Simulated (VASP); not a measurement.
# Ti3N3O (a cell with a defect) in VASP: relaxation of cell and atoms with PBE

Aim: the relaxation of cell and atoms of Ti3N3O (a cell with a defect) with PBE.

All numbers are computed with VASP 6.6.1; they aren't measurements. Logs are shortened: lines on timing, memory, paths and dates and some standing lists are left out, and cuts for length are marked.

## Step 1: The crystal as given

The cell holds a defect, 7 atoms: a = 4.240 Å, b = 4.240 Å, c = 4.240 Å, α = 90.00°, β = 90.00°, γ = 90.00°.

The cell was built by a generator and needn't be a form met in nature.

## Step 2: Relaxation of cell and atoms, PBE

Input file INCAR:

```
PREC = Accurate ; ENCUT = 600
EDIFF = 1E-6 ; ISMEAR = 1
SIGMA = 0.2 ; LREAL = False
LASPH = True ; NELM = 100
ALGO = Normal ; ISIF = 3
LWAVE = False ; LCHARG = False
GGA = PE ; IBRION = 2
NSW = 60 ; EDIFFG = -0.005
KPAR = 4
```

Input file KPOINTS:

```
Automatic mesh
0
Gamma
  10 10 10
```

Input file POSCAR:

```
Ti3N3O
1.0
    4.2400000000      0.0000000000      0.0000000000
    0.0000000000      4.2400000000      0.0000000000
    0.0000000000      0.0000000000      4.2400000000
Ti N O
3 3 1
Direct
    0.0000000000      0.5000000000      0.5000000000
    0.5000000000      0.0000000000      0.5000000000
    0.5000000000      0.5000000000      0.0000000000
    0.5000000000      0.0000000000      0.0000000000
    0.0000000000      0.5000000000      0.0000000000
    0.0000000000      0.0000000000      0.5000000000
    0.5000000000      0.5000000000      0.5000000000
```

Potentials or basis: VASP PAW PBE potentials, release 64 (Ti_sv, N, O).

The run is started by

```console
> cat potpaw_PBE.64/Ti_sv/POTCAR potpaw_PBE.64/N/POTCAR potpaw_PBE.64/O/POTCAR > POTCAR
> mpirun -np 4 vasp_std > vasp.out
```

OUTCAR:

```text
PREC = Accurate
   ENCUT = 600
   EDIFF = 1E-6
   ISMEAR = 1
   LREAL = False
   LASPH = True
   NELM = 100
   ISIF = 3
   GGA = PE
   IBRION = 2
   NSW = 60
   EDIFFG = -0.005

 ion  position               nearest neighbor table
   1  0.000  0.500  0.500-   5 2.12   6 2.12   7 2.12   5 2.12   6 2.12   7 2.12
   2  0.500  0.000  0.500-   4 2.12   6 2.12   7 2.12   4 2.12   7 2.12   6 2.12
   3  0.500  0.500  0.000-   4 2.12   5 2.12   7 2.12   7 2.12   4 2.12   5 2.12
   4  0.500  0.000  0.000-   2 2.12   3 2.12   2 2.12   3 2.12
   5  0.000  0.500  0.000-   1 2.12   3 2.12   1 2.12   3 2.12
   6  0.000  0.000  0.500-   1 2.12   2 2.12   1 2.12   2 2.12
   7  0.500  0.500  0.500-   1 2.12   2 2.12   3 2.12   3 2.12   2 2.12   1 2.12

  LATTYP: Found a simple cubic cell.
 ALAT       =     4.2400000000

  Lattice vectors:

 A1 = (   4.2400000000,   0.0000000000,   0.0000000000)
 A2 = (   0.0000000000,   4.2400000000,   0.0000000000)
 A3 = (   0.0000000000,   0.0000000000,   4.2400000000)

Analysis of symmetry for initial positions (statically):
=====================================================================
 Subroutine PRICEL returns:
 Original cell was already a primitive cell.

 Routine SETGRP: Setting up the symmetry group for a
 simple cubic supercell.

 Subroutine GETGRP returns: Found 48 space group operations
 (whereof 48 operations were pure point group operations)
 out of a pool of 48 trial point group operations.

The static configuration has the point symmetry O_h .

Analysis of symmetry for dynamics (positions and initial velocities):
=====================================================================
 Subroutine PRICEL returns:
 Original cell was already a primitive cell.

 Routine SETGRP: Setting up the symmetry group for a
 simple cubic supercell.

 Subroutine GETGRP returns: Found 48 space group operations
 (whereof 48 operations were pure point group operations)
 out of a pool of 48 trial point group operations.

The dynamic configuration has the point symmetry O_h .

 Subroutine INISYM returns: Found 48 space group operations
 (whereof 48 operations are pure point group operations),
 and found     1 'primitive' translations

----------------------------------------------------------------------------------------

                                     Primitive cell

  volume of cell :      76.2250

  direct lattice vectors                    reciprocal lattice vectors
     4.240000000  0.000000000  0.000000000     0.235849057  0.000000000  0.000000000
     0.000000000  4.240000000  0.000000000     0.000000000  0.235849057  0.000000000
     0.000000000  0.000000000  4.240000000     0.000000000  0.000000000  0.235849057

  length of vectors
     4.240000000  4.240000000  4.240000000     0.235849057  0.235849057  0.235849057

  position of ions in fractional coordinates (direct lattice)
     0.000000000  0.500000000  0.500000000
     0.500000000  0.000000000  0.500000000
     0.500000000  0.500000000  0.000000000
     0.500000000  0.000000000  0.000000000
     0.000000000  0.500000000  0.000000000
     0.000000000  0.000000000  0.500000000
     0.500000000  0.500000000  0.500000000

  ion indices of the primitive-cell ions
   primitive index   ion index
                 1           1
                 2           2
                 3           3
                 4           4
                 5           5
                 6           6
                 7           7

----------------------------------------------------------------------------------------

 KPOINTS: Automatic mesh

Automatic generation of k-mesh.
 Grid dimensions read from file:
 generate k-points for:   10   10   10

 Generating k-lattice:

  Cartesian coordinates                     Fractional coordinates (reciprocal lattice)
     0.023584906  0.000000000  0.000000000     0.100000000  0.000000000  0.000000000
     0.000000000  0.023584906  0.000000000     0.000000000  0.100000000  0.000000000
     0.000000000  0.000000000  0.023584906     0.000000000  0.000000000  0.100000000

  Length of vectors
     0.023584906  0.023584906  0.023584906

  Shift w.r.t. Gamma in fractional coordinates (k-lattice)
     0.000000000  0.000000000  0.000000000

 Subroutine IBZKPT returns following result:
 ===========================================

 Found     56 irreducible k-points:

 Following reciprocal coordinates:
            Coordinates               Weight
  0.000000  0.000000  0.000000      1.000000
  0.100000  0.000000  0.000000      6.000000
  0.200000  0.000000  0.000000      6.000000
  0.300000  0.000000  0.000000      6.000000
  0.400000  0.000000  0.000000      6.000000
  0.500000  0.000000  0.000000      3.000000
[... 16 lines left out ...]
  0.200000  0.100000  0.100000     24.000000
  0.300000  0.100000  0.100000     24.000000
 [... further k-points ...]
   k-points           NKPTS =     56   k-points in BZ     NKDIM =     56   number of bands    NBANDS=     34
   number of dos      NEDOS =    301   number of ions     NIONS =      7
   total plane-waves  NPLWV =  46656
   dimension x,y,z NGX =    36 NGY =   36 NGZ =   36
   dimension x,y,z NGXF=    72 NGYF=   72 NGZF=   72
   ions per type =               3   3   1
   NGX,Y,Z   is equivalent  to a cutoff of  14.12, 14.12, 14.12 a.u.
   NGXF,Y,Z  is equivalent  to a cutoff of  28.23, 28.23, 28.23 a.u.
 SYSTEM =  unknown system
   PREC   = accura    normal or accurate (medium, high low for compatibility)
   ISTART =      0    job   : 0-new  1-cont  2-samecut
   ICHARG =      2    charge: 1-file 2-atom 10-const
   ISPIN  =      1    spin polarized calculation?
   LNONCOLLINEAR =      F non collinear calculations
   LSORBIT =      F    spin-orbit coupling
   LASPH  =      T    aspherical Exc in radial PAW
   ENCUT  =  600.0 eV  44.10 Ry    6.64 a.u.   8.47  8.47  8.47*2*pi/ulx,y,z
   NELM   =    100;   NELMIN=  2; NELMDL= -5     # of ELM steps
   EDIFF  = 0.1E-05   stopping-criterion for ELM
   LREAL  =      F    real-space projection
   EDIFFG = -.5E-02   stopping-criterion for IOM
   NSW    =     60    number of steps for IOM
   IBRION =      2    ionic relax: 0-MD 1-quasi-New 2-CG
   NFREE  =      1    steps in history (QN), initial steepest desc. (CG)
   ISIF   =      3    stress and relaxation
   ISYM   =      2    0-nonsym 1-usesym 2-fastsym
   POTIM  = 0.5000    time-step for ionic-motion
   TEBEG  =    0.0;   TEEND  =   0.0 temperature during run
   PSTRESS=    0.0 pullay stress
   NELECT =      57.0000    total number of electrons
   NUPDOWN=      -1.0000    fix difference up-down
   EMIN   =  10.00;   EMAX   =-10.00  energy-range for DOS
   EFERMI =   0.00;   METHOD = LEGACY
   ISMEAR =     1;   SIGMA  =   0.20  broadening in eV -4-tet -1-fermi 0-gaus
   EFERMI_NEDOS =   21; number of points for ismear=-14 and -15
   IALGO  =     38    algorithm
   IMIX   =      4    mixing-type and parameters
     AMIX     =   0.40;   BMIX     =  1.00
     AMIX_MAG =   1.60;   BMIX_MAG =  1.00
  volume/ion in A,a.u.               =      10.89        73.48
  Fermi-wavevector in a.u.,A,eV,Ry     =   1.485938  2.808015 30.041810  2.208011
  Thomas-Fermi vector in A             =   2.599287
   LORBIT       =      0    0 simple, 1 ext, 2 COOP (PROOUT), +10 PAW based schemes
   GGA     = PE    functional components
   LHFCALC =     F    Hartree Fock is set to
   AEXX    =    0.0000 exact exchange contribution
   IVDW    =     0    specifies the selected vdW correction
   LEPSILON=     F    determine dielectric tensor
   LRPA    =     F    only Hartree local field effects (RPA)
 conjugate gradient relaxation of ions
 non-spin polarized calculation
 Methfessel and Paxton  Order N= 1 SIGMA  =   0.20
  energy-cutoff  :      600.00
  volume of cell :       76.23
 maximum number of plane-waves:      2562
 NGX is ok and might be reduce to    36
   NGX = 17   NGY = 17   NGZ = 17

--------------------------------------- Ionic step        1  -------------------------------------------

 number of electron      56.9999996 magnetization

 Free energy of the ion-electron system (eV)
  ---------------------------------------------------
  ext. energy  EPLUGINS =         0.00000000
  ---------------------------------------------------
  free energy    TOTEN  =       -63.41151404 eV

  energy without entropy =      -63.42054688  energy(sigma->0) =      -63.41452498

------------------------ aborting loop because EDIFF is reached ----------------------------------------

  FORCE on cell =-STRESS in cart. coord.  units (eV):
  Direction    XX          YY          ZZ          XY          YZ          ZX
  --------------------------------------------------------------------------------------
  -------------------------------------------------------------------------------------
  Total       -6.2765473     -6.2765473     -6.2765473      0.0000000      0.0000000      0.0000000
  in kB     -131.9270403   -131.9270403   -131.9270403      0.0000000      0.0000000      0.0000000
  external PRESSURE =    -131.9270403 kB  Pullay stress =       0.0000000 kB
[... 108 lines left out ...]
  energy  without entropy=      -63.6204326893  energy(sigma->0) =      -63.61516753

--------------------------------------- Ionic step        4  -------------------------------------------

 number of electron      57.0000010 magnetization

 Free energy of the ion-electron system (eV)
  ---------------------------------------------------
  ext. energy  EPLUGINS =         0.00000000
  ---------------------------------------------------
  free energy    TOTEN  =       -63.61257307 eV

  energy without entropy =      -63.62043418  energy(sigma->0) =      -63.61519344

 E-fermi :   8.3135     XC(G=0): -12.1836

 val. band max:        8.2899819847   @ k =   0.5000   0.2000   0.2000
 cond. band min:       8.3354318611   @ k =   0.5000   0.4000   0.2000
 fundamental gap:      0.0454498765
 Fermi energy:         8.3135381974

 k-point     1 :       0.0000    0.0000    0.0000
  band No.  band energies     occupation
      1     -49.1881      2.00000
      2     -49.0642      2.00000
      3     -49.0642      2.00000
      4     -25.7887      2.00000
      5     -25.7887      2.00000
      6     -25.7887      2.00000
[... 877 lines left out ...]
     33      10.2997     -0.00000
     34      10.7334     -0.00000

 [... further k-points ...]

------------------------ aborting loop because EDIFF is reached ----------------------------------------

  FORCE on cell =-STRESS in cart. coord.  units (eV):
  Direction    XX          YY          ZZ          XY          YZ          ZX
  --------------------------------------------------------------------------------------
  -------------------------------------------------------------------------------------
  Total        0.0303699      0.0303699      0.0303699      0.0000000     -0.0000000      0.0000000
  in kB        0.6797302      0.6797302      0.6797302      0.0000000     -0.0000000      0.0000000
  external PRESSURE =       0.6797302 kB  Pullay stress =       0.0000000 kB
[... 22 lines left out ...]
  FREE ENERGIE OF THE ION-ELECTRON SYSTEM (eV)
  ---------------------------------------------------
  free  energy   TOTEN  =       -63.6125730671 eV

  energy  without entropy=      -63.6204341840  energy(sigma->0) =      -63.61519344

 reached required accuracy - stopping structural energy minimisation
```

It took 2 min on 4 MPI ranks of Intel Xeon Platinum 8559C (Emerald Rapids), shared host; peak memory 0.31 GiB.

What came out:

```yaml
Free_energy: -63.6126 eV
Relaxed_volume: 10.23 Å³/atom
Relaxed_cell: a = 4.152 Å, b = 4.152 Å, c = 4.152 Å, α = 90.00°, β = 90.00°, γ = 90.00°
Space_group_after_relaxing_to_0.05_Å: Pm-3m (No. 221)
Energy_gained_by_relaxing: 28.7 meV/atom
Ionic_steps: 4
Pressure_after_relaxing: 0.1 GPa
Band_gap_on_the_k_mesh: none (metal or under the smearing width)
```

The path:
```tsv
step	energy change (eV)	largest force (eV/Å)	pressure (GPa)	volume (Å³)
1	0.0000	0.0000	-13.19	76.23
2	0.0804	0.0000	19.77	66.75
3	-0.2010	0.0000	-0.24	71.67
4	-0.2011	0.0000	0.07	71.58
```

Final structure:
```
Ti N O
1.0
     4.15215    0.00000    0.00000
     0.00000    4.15215    0.00000
     0.00000    0.00000    4.15215
Ti N O
3 3 1
Direct
  0.00000 0.50000 0.50000
  0.50000 0.00000 0.50000
  0.50000 0.50000 0.00000
  0.50000 0.00000 0.00000
  0.00000 0.50000 0.00000
  0.00000 0.00000 0.50000
  0.50000 0.50000 0.50000
```

Caveat: an odd number of electrons without spin polarisation forces a metal; a magnetic or distorted state may lie lower; semilocal functionals often make such compounds metallic where correlation or magnetic order opens a gap, which also shifts bond lengths.
